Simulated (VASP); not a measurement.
# Ni5C2 in VASP: notebook, part 2 of 2

VASP 6.6.1. The steps go on from the part before.

**5. Single point, optB86b-vdW, collinear spin, ferromagnetic start**

INCAR

```
SYSTEM = Ni5C2
PREC = Accurate
ENCUT = 520
EDIFF = 1E-6
ISMEAR = -1
SIGMA = 0.05
LREAL = .FALSE.
LASPH = .TRUE.
NELM = 100
ALGO = Normal
ISIF = 2
LWAVE = .FALSE.
LCHARG = .FALSE.
ISPIN = 2
MAGMOM = 1 1 1 1 1 0 0
LORBIT = 11
LMAXMIX = 4
GGA = MK
LUSE_VDW = .TRUE.
AGGAC = 0.0
PARAM1 = 0.1234
PARAM2 = 1.0
NBANDS = 42
```

KPOINTS

```
regular mesh
0
G
  12 12 1
  0 0 0
```

POSCAR

```
Ni5C2
1.0
    2.4920000000      0.0000000000      0.0000000000
   -1.2460000000      2.1581353062      0.0000000000
    0.0000000000      0.0000000000     29.1360000000
Ni C
5 2
Direct
    0.0000000000      0.0000000000      0.2230917079
    0.3333333333      0.6666666667      0.2929022515
    0.6666666667      0.3333333333      0.3627127952
    0.0000000000      0.0000000000      0.4325233388
    0.3333333333      0.6666666667      0.5023338825
    0.3333333333      0.6666666667      0.7769082921
    0.6666666667      0.3333333333      0.7769082921
```

Potentials or basis: VASP PAW PBE potentials, release 64 (Ni, C).

Launch:

```console
$ cat potpaw_PBE.64/Ni/POTCAR potpaw_PBE.64/C/POTCAR > POTCAR
$ mpirun -np 1 vasp_std > vasp.out
```

OUTCAR:

```text
SYSTEM = Ni5C2
   PREC = Accurate
   ENCUT = 520
   EDIFF = 1E-6
   ISMEAR = -1
   LREAL = .FALSE.
   LASPH = .TRUE.
   NELM = 100
   ISIF = 2
   ISPIN = 2
   LORBIT = 11
   GGA = MK

 ion  position               nearest neighbor table
   1  0.000  0.000  0.223-   2 2.49   2 2.49   2 2.49
   2  0.333  0.667  0.293-   1 2.49   1 2.49   1 2.49   3 2.49   3 2.49   3 2.49
   3  0.667  0.333  0.363-   4 2.49   4 2.49   4 2.49   2 2.49   2 2.49   2 2.49
   4  0.000  0.000  0.433-   3 2.49   3 2.49   3 2.49   5 2.49   5 2.49   5 2.49
   5  0.333  0.667  0.502-   4 2.49   4 2.49   4 2.49
   6  0.333  0.667  0.777-   7 1.44   7 1.44   7 1.44
   7  0.667  0.333  0.777-   6 1.44   6 1.44   6 1.44

  LATTYP: Found a hexagonal cell.
 ALAT       =     2.4920000000
 C/A-ratio  =    11.6918138042

  Lattice vectors:

 A1 = (   2.4920000000,   0.0000000000,   0.0000000000)
 A2 = (  -1.2460000000,   2.1581353062,   0.0000000000)
 A3 = (   0.0000000000,   0.0000000000,  29.1360000000)

Analysis of symmetry for initial positions (statically):
=====================================================================
 Subroutine PRICEL returns:
 Original cell was already a primitive cell.

 Routine SETGRP: Setting up the symmetry group for a
 hexagonal supercell.

 Subroutine GETGRP returns: Found  6 space group operations
 (whereof  6 operations were pure point group operations)
 out of a pool of 24 trial point group operations.

The static configuration has the point symmetry C_3v.

Analysis of symmetry for dynamics (positions and initial velocities):
=====================================================================
 Subroutine PRICEL returns:
 Original cell was already a primitive cell.

 Routine SETGRP: Setting up the symmetry group for a
 hexagonal supercell.

 Subroutine GETGRP returns: Found  6 space group operations
 (whereof  6 operations were pure point group operations)
[... 184 lines left out ...]
      3      -6.5551      1.00000
      4      -6.2650      1.00000
      5      -5.2261      1.00000
      6      -4.0439      1.00000
[... 825 lines left out ...]
     40       9.1740      0.00000
     41      10.4135      0.00000
 Fermi energy:         1.1184735476

 spin component 2

 k-point     1 :       0.0000    0.0000    0.0000
  band No.  band energies     occupation
      1     -18.0785      1.00000
      2      -7.5183      1.00000
      3      -6.5714      1.00000
      4      -6.2649      1.00000
      5      -5.2098      1.00000
      6      -3.8840      1.00000
[... 825 lines left out ...]
     40       9.3579      0.00000
     41      10.5746      0.00000
 [bands above 41 left out]

------------------------ aborting loop because EDIFF is reached ----------------------------------------

  FORCE on cell =-STRESS in cart. coord.  units (eV):
  Direction    XX          YY          ZZ          XY          YZ          ZX
  --------------------------------------------------------------------------------------
  -------------------------------------------------------------------------------------
  Total       -4.9241808     -4.9241808     -2.2703818      0.0000000      0.0000000      0.0000000
  in kB      -50.3486621    -50.3486621    -23.2141531      0.0000000      0.0000000      0.0000000
  external PRESSURE =     -41.3038258 kB  Pullay stress =       0.0000000 kB

 VOLUME and BASIS-vectors are now :
 -----------------------------------------------------------------------------
  energy-cutoff  :      520.00
  volume of cell :      156.70
      direct lattice vectors                 reciprocal lattice vectors
     2.492000000  0.000000000  0.000000000     0.401284109  0.231681488  0.000000000
    -1.246000000  2.158135306  0.000000000     0.000000000  0.463362977  0.000000000
     0.000000000  0.000000000 29.136000000     0.000000000  0.000000000  0.034321801

 POSITION                                       TOTAL-FORCE (eV/Angst)
 -----------------------------------------------------------------------------------
      0.00000      0.00000      6.50000         0.000000     -0.000000      0.329146
     -0.00000      1.43876      8.53400        -0.000000      0.000000     -0.113101
      1.24600      0.71938     10.56800         0.000000     -0.000000     -0.000199
      0.00000      0.00000     12.60200         0.000000     -0.000000      0.112559
     -0.00000      1.43876     14.63600        -0.000000     -0.000000     -0.324653
     -0.00000      1.43876     22.63600         0.000000     -0.000000     -0.001872
      1.24600      0.71938     22.63600         0.000000     -0.000000     -0.001881
 -----------------------------------------------------------------------------------
    total drift:                                0.000001     -0.000001     -0.000991

  FREE ENERGIE OF THE ION-ELECTRON SYSTEM (eV)
  ---------------------------------------------------
  free  energy   TOTEN  =       -29.0204576675 eV

  energy  without entropy=      -28.9401719544  energy(sigma->0) =      -28.98031481

Total vdW correction in eV:     10.9040059

 total charge

# of ion       s       p       d       tot
------------------------------------------
    1        0.488   0.374   8.316   9.178
    2        0.493   0.488   8.325   9.306
    3        0.499   0.491   8.323   9.313
    4        0.493   0.488   8.325   9.306
    5        0.488   0.374   8.315   9.177
    6        0.854   1.756   0.000   2.610
    7        0.854   1.756   0.000   2.610
--------------------------------------------------
tot          4.169   5.726  41.605  51.499

 magnetization (x)

# of ion       s       p       d       tot
------------------------------------------
    1       -0.004  -0.022   0.695   0.669
    2       -0.007  -0.024   0.719   0.687
    3       -0.006  -0.023   0.690   0.661
    4       -0.007  -0.024   0.719   0.687
    5       -0.004  -0.022   0.695   0.668
    6       -0.000   0.000   0.000   0.000
    7       -0.000   0.000   0.000   0.000
--------------------------------------------------
tot         -0.029  -0.115   3.517   3.373
```

stdout:

```text
POSCAR found type information on POSCAR NiC
 POSCAR found :  2 types and       7 ions
 scaLAPACK will be used
 -----------------------------------------------------------------------------
|                                                                             |
|                                                                             |
|     You have switched on vdW-DFT.                                           |
[... 16 lines left out ...]
 -----------------------------------------------------------------------------

 LDA part: xc-table for (Slater+PW92), standard interpolation
 POSCAR, INCAR and KPOINTS ok, starting setup
 FFT: planning ... GRIDC
 FFT: planning ... GRID_SOFT
 FFT: planning ... GRID
 WAVECAR not read
 entering main loop
```

Wall time 17 min (1 thread of Intel Xeon 6975P-C (Granite Rapids), shared host); peak memory 0.89 GiB.

Results:

```yaml
Free_energy: -29.0205 eV
Largest_force: 0.329 eV/Å
Band_gap_on_the_k_mesh: none (metal or under the smearing width)
Net_moment: 3.31 μB per cell
Site_moments: Ni +0.67, +0.69, +0.66; C +0.00 μB
Valence_electrons_inside_the_program's_atomic_spheres: Ni 9.18, 9.31; C 2.61
```

Forces on the atoms (eV/Å):
```
Ni   0.000  0.000  0.329
Ni   0.000  0.000 -0.113
Ni   0.000  0.000  0.000
Ni   0.000  0.000  0.113
Ni   0.000  0.000 -0.325
C    0.000  0.000 -0.002
C    0.000  0.000 -0.002
```

Caveat: the PAW data sets were made with another functional, which shifts forces and pressure a little.

**6. Single point, rev-vdW-DF2, collinear spin, ferromagnetic start**

Edit INCAR of step 5 so:

```diff
@@ -21,3 +21,4 @@
 PARAM1 = 0.1234
-PARAM2 = 1.0
+PARAM2 = 0.711357
+ZAB_VDW = -1.8867
 NBANDS = 42
```

KPOINTS is that of step 5.

POSCAR is that of step 5.

Potentials or basis: VASP PAW PBE potentials, release 64 (Ni, C).

Launch:

```console
$ cat potpaw_PBE.64/Ni/POTCAR potpaw_PBE.64/C/POTCAR > POTCAR
$ mpirun -np 1 vasp_std > vasp.out
```

Run time: 18 min. Hardware: 1 thread of Intel Xeon 6975P-C (Granite Rapids), shared host; peak memory 0.92 GiB.

The run converged. Its results:

* Free energy: -30.6988 eV
* Largest force: 0.308 eV/Å
* Band gap on the k mesh: none (metal or under the smearing width)
* Net moment: 3.30 μB per cell
* Site moments: Ni +0.67, +0.68, +0.66; C -0.00 μB
* Valence electrons inside the program's atomic spheres: Ni 9.18, 9.31; C 2.61

Forces in eV/Å, atoms in the order of the input:
```
Ni   0.000  0.000  0.308
Ni   0.000  0.000 -0.112
Ni   0.000  0.000  0.000
Ni   0.000  0.000  0.111
Ni   0.000  0.000 -0.305
C    0.000  0.000 -0.001
C    0.000  0.000 -0.001
```

Levels at points of the mesh, in eV from the Fermi level:
Spin up:
| k point | band 28 | band 29 | band 30 | band 31 | band 32 | band 33 |
| --- | --- | --- | --- | --- | --- | --- |
| (0.00, 0.00, 0.00) | -0.98 | -0.98 | -0.69 | -0.69 | -0.60 | -0.60 |
| (0.50, 0.00, 0.00) | -0.37 | -0.36 | 0.54 | 1.59 | 1.67 | 2.28 |
Spin down:
| k point | band 23 | band 24 | band 25 | band 26 | band 27 | band 28 | band 29 | band 30 |
| --- | --- | --- | --- | --- | --- | --- | --- | --- |
| (0.00, 0.00, 0.00) | -1.34 | -0.66 | -0.66 | -0.56 | -0.56 | -0.31 | -0.31 | -0.30 |
| (0.50, 0.00, 0.00) | 0.04 | 0.16 | 0.21 | 0.21 | 0.30 | 0.42 | 0.43 | 0.71 |

Caveat: the PAW data sets were made with another functional, which shifts forces and pressure a little.

**7. The runs side by side**

| level | gap on the mesh (eV) | moment (μB) | largest force (eV/Å) |
| --- | --- | --- | --- |
| vdW-DF | none | 3.28 | 0.13 |
| vdW-DF2 | none | 3.15 | 0.33 |
| optB88-vdW | none | 3.24 | 0.20 |
| optB86b-vdW | none | 3.31 | 0.33 |
| rev-vdW-DF2 | none | 3.30 | 0.31 |

Alike in all rows: task single point; potentials or basis VASP PAW PBE potentials, release 64 (Ni, C); spin collinear, ferromagnetic start; cell as given; k mesh 12 × 12 × 1; cutoff (eV) 520; smearing fermi-dirac 0.05 eV.

Every run on the cell as given and a fine mesh finds a metal.

Caveats: the PAW data sets were made with another functional, which shifts forces and pressure a little.

Total energies depend on the potentials used, so only differences within one code and one set of settings carry meaning.
